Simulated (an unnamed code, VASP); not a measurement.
# Cross-check of TiW (W-Ti-Ti-W stack, (111) layers) between VASP and the unnamed code, part 3 of 3

Aim: how closely do two programs agree when they are given the same cell, functional and k mesh? The cell is taken from a series of runs on this material, whose earlier steps may have relaxed, scaled, displaced or heated it; both programs get it as it stands.

VASP 6.6.1 and the unnamed code.

So far: The starting structure; VASP: zone-centre phonons, PBEsol.

### 3. The unnamed code: zone-centre phonons, PBEsol

Level of this step: the unnamed code beside VASP: Kohn-Sham DFT, plane waves, PBEsol (unnamed code).

The unnamed code runs on its PAW soft_1 files.

The same cell, functional, mesh and smearing now go to the unnamed code, which takes its cutoff from its data sets.

Contents of input.yaml:

```yaml
crystal:
  lattice:
    - [2.7260366573, 2.6925e-06, 0.0]
    - [-1.3630206604, 2.3608156506, 0.0]
    - [0.0, 0.0, 38.1180212893]
  atoms:
    - { symbol: W, position: [0.0, 0.0, 0.1439582215] }
    - { symbol: Ti, position: [0.3333333333, 0.6666666667, 0.2071460709] }
    - { symbol: Ti, position: [0.6666666667, 0.3333333333, 0.2692430329] }
    - { symbol: W, position: [0.0, 0.0, 0.3324308823] }
  periodic: [true, true, false]
kpoints:
  mp_grid: { grid: [6, 6, 1] }
hamiltonian:
  xc: pbesol
  pseudopotentials: { kind: paw, paw: { folder: soft_1 }, xc_functional: pbe }
scf:
  occupations: { method: methfessel_paxton, width: 0.2 }
output:
  eigenvalues: true
phonons:
  method: dfpt
  qmesh: [2, 2, 1]
  temperatures: { t_max: 1000, t_step: 50 }
  qpath:
    path:
      - [0.0, 0.0, 0.0]
      - [0.5, 0.0, 0.0]
      - [0.33333333, 0.33333333, 0.0]
      - [0.0, 0.0, 0.0]
    npoints: 10
```

Started as:

```sh
$ dft run input.yaml --threads 4 --pin off --max-ram 12288MiB --backend cpu --events-out ev --progress --plain --runs-dir out
```

Numbers of over 12 decimals in the logs are rounded to 6 here.

The program printed:

```text
Warning: crystal.symmetry: narrowed to the stabiliser of the run's FFT grids — unitary ops 12 → 6. A phonons.method: dfpt run fills in the rows of the dynamical matrix that it does not solve by its symmetry operations, which is exact only for operations that map its FFT grids onto themselves: filled in by any other, the frequencies could depend on the order in which like atoms are typed, or, by more than the grids' own error, on where the crystal sits among the grids' points. Excluded: 6 operations. The run can therefore solve more perturbations, solve them on more k-points, or both, and cost more. [rest of the remark cut]
Engine: dft, aarch64-unknown-linux-gnu
Pseudopotentials: kind: paw
Pseudopotential: W, paw, valence charge 14, recommended cutoff 420 eV (normal), soft_1/W.paw
Pseudopotential: Ti, paw, valence charge 12, recommended cutoff 420 eV (normal), soft_1/Ti.paw
Functional definition: PBEsol
  exchange = pbesol_x
  correlation = pbesol_c
Crystal: 4 atoms, lattice volume = 245.315 Å³
Basis set: ecut = 420 eV, 4825 PW (Γ), exchange–correlation on 40×40×512 points (8 copies of the dense FFT grid, shifted against one another)
Bands: 32, of which v1, the nominal top of the filled ones, is band 26 counted from 1 (25 counted from 0)
Symmetry: 12 space group operations
k-points: 7 of 36 (irreducible under 6 space group operations, time reversal used)
Non-local potential: W, projectors of the file, l = 0: 3, l = 1: 2, l = 2: 2, l = 3: 1
Non-local potential: Ti, projectors of the file, l = 0: 3, l = 1: 2, l = 2: 3, l = 3: 1
PAW form: soft (Blöchl's): semilocal exchange-correlation on the pseudo side does not see the compensation charge
PAW frozen core: W, regenerated for the run's functional, and the local potential with it (the file was generated under x = pbe(κ = 0.804, μ = 0.219515), c = pbe(β = 0.066725))
PAW frozen core: Ti, regenerated for the run's functional, and the local potential with it (the file was generated under x = pbe(κ = 0.804, μ = 0.219515), c = pbe(β = 0.066725))
PAW one-centre angular grid: W, 590 points (default); XC on 64 Gauss nodes
PAW one-centre angular grid: Ti, 590 points (default); XC on 64 Gauss nodes
Initial density: superposition of atomic densities (neutral atoms: chi_scale 0, normalization atom)
Initial wavefunctions: pseudopotential atomic-orbital guess
Functional: x = pbesol(κ = 0.804, μ = 0.123457), c = pbesol(β = 0.046)
SCF iter   1: F=—  HF=-25463.646738 eV  |F-HF|=—  |Δ(HF+E_count)|=         —  Δρ=5.50e-2  dr2=1.24e2  ethr=3.10e-3  ⟨swp⟩=12.1  Hψ=1611  notcnv=0
preconditioner: auto → LDOS  [metal: Δε(μ)=0.038 eV  Ē_g=3.745 eV  σ=0.200 eV  W_gap=0.16  n_scr=24 (ndim 8)  ℏωp=10.6 eV  f_vac=0.689  D(μ)=2.84/eV (n_scr^D=16)  β→1.0]
SCF iter   2: F=—  HF=-25466.502169 eV  |F-HF|=—  |Δ(HF+E_count)|=    2.86e0  S|Δr|=    0.00e0  Δρ=7.88e-2  dr2=2.03e2  ethr=3.10e-3  ⟨swp⟩=7.4  Hψ=854  notcnv=0  defer=5
SCF iter   3: F=—  HF=-25460.280439 eV  |F-HF|=—  |Δ(HF+E_count)|=    6.22e0  S|Δr|=    0.00e0  Δρ=2.79e-2  dr2=2.82e1  ethr=3.10e-3  ⟨swp⟩=6.4  Hψ=733  notcnv=0  defer=7
SCF iter   4: F=—  HF=-25459.430954 eV  |F-HF|=—  |Δ(HF+E_count)|=   8.49e-1  S|Δr|=    0.00e0  Δρ=7.79e-3  dr2=3.60e-1  ethr=3.10e-3  ⟨swp⟩=13.3  Hψ=2368  notcnv=0
automatic band count: the SCF goes on with 38 bands, as 32 were too few: they end inside the smearing window of the response
SCF iter   5: F=—  HF=-25459.409482 eV  |F-HF|=—  |Δ(HF+E_count)|=   2.15e-2  S|Δr|=    0.00e0  Δρ=2.29e-3  dr2=1.04e-2  ethr=6.93e-4  ⟨swp⟩=2.1  Hψ=407  notcnv=0  defer=2
SCF iter   6: F=—  HF=-25459.409906 eV  |F-HF|=—  |Δ(HF+E_count)|=   4.24e-4  S|Δr|=    0.00e0  Δρ=6.19e-4  dr2=9.70e-4  ethr=1.99e-5  ⟨swp⟩=4.1  Hψ=608  notcnv=0  defer=2
SCF iter   7: F=—  HF=-25459.410004 eV  |F-HF|=—  |Δ(HF+E_count)|=   9.79e-5  S|Δr|=    0.00e0  Δρ=2.34e-4  dr2=1.25e-4  ethr=1.86e-6  ⟨swp⟩=4.3  Hψ=600  notcnv=0  defer=2
SCF iter   8: F=—  HF=-25459.410067 eV  |F-HF|=—  |Δ(HF+E_count)|=   6.31e-5  S|Δr|=    0.00e0  Δρ=6.47e-5  dr2=8.05e-6  ethr=2.41e-7  ⟨swp⟩=3.9  Hψ=561  notcnv=0  defer=2
SCF iter   9: F=—  HF=-25459.410074 eV  |F-HF|=—  |Δ(HF+E_count)|=   6.76e-6  S|Δr|=    0.00e0  Δρ=2.47e-5  dr2=2.65e-6  ethr=1.55e-8  ⟨swp⟩=4.1  Hψ=583  notcnv=0  defer=2
SCF iter  10: F=—  HF=-25459.410261 eV  |F-HF|=—  |Δ(HF+E_count)|=   1.87e-4  S|Δr|=    0.00e0  Δρ=7.02e-6  dr2=2.38e-7  ethr=5.10e-9  ⟨swp⟩=3.1  Hψ=416  notcnv=0  defer=3
SCF iter  11: F=—  HF=-25459.410261 eV  |F-HF|=—  |Δ(HF+E_count)|=   1.80e-7  S|Δr|=    0.00e0  Δρ=2.05e-6  dr2=1.25e-8  ethr=4.57e-10  ⟨swp⟩=3.0  Hψ=418  notcnv=0  defer=3
SCF iter  12: F=—  HF=-25459.410261 eV  |F-HF|=—  |Δ(HF+E_count)|=   7.16e-8  S|Δr|=    0.00e0  Δρ=6.16e-7  dr2=6.67e-10  ethr=2.40e-11  ⟨swp⟩=3.6  Hψ=565  notcnv=0  defer=3
SCF iter  13: F=—  HF=-25459.410261 eV  |F-HF|=—  |Δ(HF+E_count)|=   1.06e-8  S|Δr|=    0.00e0  Δρ=1.66e-7  dr2=1.29e-10  ethr=1.28e-12  ⟨swp⟩=4.7  Hψ=629  notcnv=0  defer=3
SCF iter  14: F=-25459.410261 eV  HF=-25459.410261 eV  |F-HF|=9.17e-10  |Δ(HF+E_count)|=   1.78e-9  S|Δr|=    0.00e0  Δρ=4.71e-8  dr2=4.25e-12  ethr=1.00e-12  ⟨swp⟩=20.6  Hψ=2405  notcnv=0
SCF 1 converged in 14 iterations: F = -25459.410261 eV  dr2 = 4.25e-12
  greatest PAW one-centre occupation: 0.999 electrons in one spin orbital (limit 2), on the W atom at site 3 (counted from 0), in its partial waves of l = 0
phonons: the bands overlap, so this run is a metal and interpolates without the dipole-dipole term. If the crystal is really an insulator or semiconductor, its LO-TO splitting is missing
NSCF: frozen V_eff on 7 k-points
NSCF: frozen V_eff on 20 k-points
DFPT response loops at q = (0, 0, 0) (fractional): preconditioner auto → none (partly filled bands, converged f_vac=0.691); β = 0.50; Broyden in place of MSR1
NSCF: frozen V_eff on 40 k-points
DFPT response loops at q = (0, -0.5, 0) (fractional): mixed as the last ones told, above
SCF converged after 14 iterations
Stability not checked: this state was not tested for a lower state beside it, because cold or Methfessel-Paxton smearing, or corrected tetrahedra, fill the levels in a way that the test cannot read (fill_not_monotonic; see scf.lower_state_search)
Free energy (F): -25459.410261 eV
Harris-Foulkes:  -25459.410261 eV  (|F-HF|=9.17e-10)
Internal energy: -25459.384480 eV  (E = F + TS)
E sigma→0 (E₀):  -25459.403816 eV
Entropy (-TS):   -0.025781 eV (-6.445 meV/atom)
Fermi energy:    -5.367334 eV
Step filling:    the computed levels leave a gap of 0.0363 eV = 0.2 smearing widths at the electron count; against every level under it full and every level over it empty, smearing changes F+E_penalty+E_count by -8.342 meV and its σ→0 estimate by -1.897 meV
--- Per-component energies (eV) ---
  E_band       = -1684.726300
  E_kinetic    = 1409.053859
  E_local      = -242804.941633  (includes V_loc(G=0)·N_el)
  E_nonlocal   = 80.963294
  E_hartree    = 120529.532305
  E_xc         = -760.799198
  E_vxc        = -750.278593  (∫ρ·V_xc dr)
  E_paw        = -18938.326664  (= ΣΔE_a)
  E_vpaw       = -678.587351  (= ΣTr[D̂ρ^β])
  E_aug_tail   = 0.000143  (compensation charges beyond the density's cutoff)
  E_ewald      = 115024.410931
  E_core_change = 0.722485  (= ΣΔE_core)
  E_smearing   = -0.025781  (= −TS)
  E_closure    = -0.000000  (closes the sum)
  Σ components = -25459.410261   (vs F -25459.410261, Δ=0.00e0)
--- Band table (eV; the first three rows and the last of 7) ---
  k-point 0: bands = [... 22 lower, -5.5554, -5.5554, -5.5516, -5.5516, -5.3566, -5.2637, -4.9833, -4.2480, ... 8 higher]
  k-point 1: bands = [... 22 lower, -6.4379, -6.2360, -6.1388, -6.0707, -4.9780, -4.7287, -4.4686, -4.4542, ... 8 higher]
  k-point 2: bands = [... 22 lower, -6.8533, -6.1465, -5.4800, -5.3473, -5.1856, -4.5653, -3.9832, -3.5164, ... 8 higher]
  k-point 6: bands = [... 22 lower, -6.4599, -6.3698, -6.3698, -6.3176, -6.3176, -5.6377, -5.6377, -3.5099, ... 8 higher]
--- Phonons (Γ-DFPT): 8 representative perturbations + reference (Σ response iterations 48) ---
  ASR residual: 3.609e-5 → 0.000e0 eV/Å²; symmetrization residual: 3.327e-5 eV/Å²
  The last average, over the group as it would stand without the narrowing to the FFT grids, took up to 3.665e-6 eV/Å² of the zone centre's force constants
  ASR residual per site (eV/Å²): 3.26e-5 1.34e-5 1.92e-5 3.61e-5
  Γ frequencies (cm⁻¹): -84.67 -84.67 -37.48 -37.48 0.00 0.00 0.00 61.14 71.86 71.86 192.63 238.68
--- Phonons (arbitrary-q DFPT): 2 irreducible q on the 2×2×1 mesh ---
  q = [0.0000, 0.0000, 0.0000] (star 1, of the zone-centre solve; hermiticity 4.56e-6, symmetrization 2.28e-6, taken by the last average 5.03e-7): -84.67 -84.67 -37.48 -37.48 -0.00 -0.00 0.00 61.14 71.86 71.86 192.63 238.68
  q = [0.0000, -0.5000, 0.0000] (star 3, 12 solved perturbations in 212 linear systems a pass and spin channel, the states on 20 of 36 k-point pairs; hermiticity 1.05e-5, symmetrization 2.15e-6, taken by the last average 2.86e-7): -131.52 -120.99 -111.80 -97.57 113.72 127.94 148.86 175.98 192.35 220.83 265.49 277.98
  sum rule: each row above includes the acoustic sum rule's correction from the zone centre's row sums; it moved no ω² by more than (0.33 cm⁻¹)²
  mesh force constants: q→R imaginary residual 2.25e-17; ASR residual 3.609e-5 → 0.000e0 eV/Å²; symmetrization residual 6.217e-15 eV/Å²
  interpolated dispersion: 31 rows × 12 modes
  density of states and harmonic sums: on the 26×26×1 q-mesh, interpolated from the force constants of a 2×2×1 supercell (no non-analytic term)
  largest difference from the sums on the solved wave vectors: F 1.43e-1 eV, S 2.04e-4 and C_V 6.45e-5 eV/K
  zero-point energy: 0.082623 eV/cell   skipped modes (ω ≤ 0): 286, of them read as no rigid motion or as one in doubt: 283 (4.027e0 modes/cell left out, lowest -131.52 cm⁻¹)   left out of the sums: 3.36e-1 of the cell's modes: C_V's classical limit lies that fraction below 3 k_B per atom; for a crystal, a wire or a layer, F and S can be off by more, and a phonons.interpolated_qmesh denser along its periods is the remedy for the sampling
```

Wall time 2.7 min (4 threads of Arm Neoverse V1, shared host); peak memory 1.1 GiB.

Reading the cycles: dr2 is the Hartree energy of the density residual (eV), the measure of convergence; HF is the Harris–Foulkes estimate of the energy, which meets the free energy F at convergence.

### 4. Comparison

Known differences besides the potentials themselves: the unnamed code cuts the interaction across the vacuum, VASP repeats the sheet without a dipole correction; VASP's run holds the zone centre alone; the data sets hold 52 valence electrons in the unnamed code (on its PAW soft_1 files) and 36 in VASP; the cutoff is 420 eV in the unnamed code and 600 eV in VASP; the unnamed code makes its cores anew for this functional, VASP keeps those of its PBE data sets. Total energies have different zeros and are not compared.

Compared:

| quantity | unnamed code | VASP | difference |
| --- | --- | --- | --- |
| optical mode 1 to 2 (imaginary, printed as negative) (cm⁻¹) | -84.7 | -85.5 | +0.8 |
| optical mode 3 to 4 (imaginary, printed as negative) (cm⁻¹) | -37.5 | -38.0 | +0.5 |
| optical mode 5 (cm⁻¹) | 61.1 | 60.3 | +1.46 % |
| optical mode 6 to 7 (cm⁻¹) | 71.9 | 72.5 | -0.93 % |
| optical mode 8 (cm⁻¹) | 192.6 | 191.9 | +0.36 % |
| optical mode 9 (cm⁻¹) | 238.7 | 235.9 | +1.20 % |

Modes are paired by rising frequency, not by their patterns, so a pair may set unlike modes beside each other; they are those without the splitting of longitudinal modes. Where the cell holds vacuum, a pressure given here is an average over it and none of the material.

### 5. Summary of results

```
r.m.s. difference of the optical zone-centre modes, each program's sorted by frequency (zone-centre phonons, PBEsol) : 1.2 cm⁻¹
difference in optical mode 5 (zone-centre phonons, PBEsol)                                                           : +1.5 %
```

The r.m.s. difference of the optical zone-centre modes, each program's sorted by frequency is 1.2 cm⁻¹ (zone-centre phonons, PBEsol). The data sets hold unlike numbers of valence electrons (52 in the unnamed code and 36 in VASP), so part of the differences may come from the potentials. Among the rows given in per cent, the largest difference of the zone-centre phonons, PBEsol pair is in optical mode 5, +1.5 %. Such differences can come from data sets, numerical settings and the points named under the comparisons, not from the functional's error against experiment.

[Lines on the potential files, build, host, timing and source positions are cut from VASP's logs without a mark.]

[Logs are printed without paths, hosts, clocks, repeated set-up lines and the standing remarks that a program may print on its own settings, such as how far it seeks lower states.]

[Hosts, paths, dates, database ids (printed as entryN), source tags and the programs' standing remarks are cut or masked in the printed files.]

[VASP runs that did not converge can be left out without a line of their own.]
